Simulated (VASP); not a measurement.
# Pd₁₂CO: harmonic vibrations of an adsorbate, by atoms left free

Pd₁₂CO, slab, 14 atoms in the cell. PBE, harmonic vibrations; PAW potentials Pd, C, O (PBE set).

| Atoms left free | Zero-point energy (eV) | Vibrational entropy at 298 K (meV/K) | Displaced cells | Ionic steps, all stages | Electronic steps, all stages | Time (s) |
|---|---|---|---|---|---|---|
| the adsorbate | 0.189 | 0.411 | 12 | 41 | 647 | 823 |
| the adsorbate and the three nearest surface atoms | 0.257 | 1.691 | 30 | 59 | 918 | 1358 |
| the adsorbate and the four nearest metal atoms | 0.277 | 2.203 | 36 | 65 | 1008 | 1339 |

Limits: the slab is thin and the surface cell small, so the value carries both errors; the zero-point energy and the entropy count all atoms left free, so they grow with their number.

## Input of the first row

INCAR.step1:
```
ALGO = Normal
EDIFF = 1E-7
EDIFFG = -0.01
ENCUT = 400
IBRION = 2
ISIF = 2
ISMEAR = 1
KPAR = 2
LASPH = T
LCHARG = F
LREAL = F
LWAVE = F
NELM = 100
NSW = 100
POTIM = 0.5
PREC = Accurate
SIGMA = 0.1
```

INCAR.step2:
```
ALGO = Normal
EDIFF = 1E-7
ENCUT = 400
IBRION = 5
ISMEAR = 1
KPAR = 2
LASPH = T
LCHARG = F
LREAL = F
LWAVE = F
NELM = 100
NFREE = 2
NSW = 1
POTIM = 0.015
PREC = Accurate
SIGMA = 0.1
```

KPOINTS:
```
k-points
0
Gamma
  4 4 1
```

POSCAR.step1:
```
Pd12CO
1.0
    5.5673300916      0.0000000000      0.0000000000
    2.7836650458      4.8214492906      0.0000000000
    0.0000000000      0.0000000000     20.9688930000
Pd C O
12 1 1
Selective dynamics
Direct
    0.0000000000      0.0000000000      0.2861381381  F F F
    0.5000000000      0.0000000000      0.2861381381  F F F
    0.0000000000      0.5000000000      0.2861381381  F F F
    0.5000000000      0.5000000000      0.2861381381  F F F
   -0.1666666667      0.3333333333      0.3965133734  T T T
    0.3333333333      0.3333333333      0.3965133734  T T T
   -0.1666666667      0.8333333333      0.3965133734  T T T
    0.3333333333      0.8333333333      0.3965133734  T T T
    0.0000000000      0.0000000000      0.5068886088  T T T
    0.5000000000      0.0000000000      0.5068886088  T T T
    0.0000000000      0.5000000000      0.5068886088  T T T
    0.5000000000      0.5000000000      0.5068886088  T T T
    0.1666666667      0.1666666667      0.5749959247  T T T
    0.1666666667      0.1666666667      0.6307928616  T T T
```

POSCAR.step2:
```
Pd12CO
1.0
    5.5673300916      0.0000000000      0.0000000000
    2.7836650458      4.8214492906      0.0000000000
    0.0000000000      0.0000000000     20.9688930000
Pd C O
12 1 1
Selective dynamics
Direct
    0.0000000000      0.0000000000      0.2861381381  F F F
    0.5000000000      0.0000000000      0.2861381381  F F F
    0.0000000000      0.5000000000      0.2861381381  F F F
    0.5000000000      0.5000000000      0.2861381381  F F F
    0.8347949985      0.3326025007      0.3951316166  F F F
    0.3326025007      0.3326025007      0.3951316166  F F F
    0.8333333333      0.8333333333      0.3994787949  F F F
    0.3326025007      0.8347949985      0.3951316166  F F F
    0.0002794099      0.0002794099      0.5091812450  F F F
    0.4994411801      0.0002794099      0.5091812450  F F F
    0.0002794099      0.4994411801      0.5091812450  F F F
    0.5000000000      0.5000000000      0.5027863890  F F F
    0.1666666667      0.1666666667      0.5721915868  T T T
    0.1666666667      0.1666666667      0.6288665870  T T T
```

Commands (each step's output is kept before the next begins):
```
cat potpaw_PBE.64/Pd/POTCAR potpaw_PBE.64/C/POTCAR potpaw_PBE.64/O/POTCAR > POTCAR
cp INCAR.step1 INCAR
cp POSCAR.step1 POSCAR
mpirun -np 8 vasp_std > vasp.out
# POSCAR: the relaxed cell, only the named atoms free
cp INCAR.step2 INCAR
cp POSCAR.step2 POSCAR
mpirun -np 8 vasp_std > vasp.out
```

VASP 6.6.1 took 823 s on 8 cores (Intel Xeon 6975P-C (Granite Rapids)), a shared host.
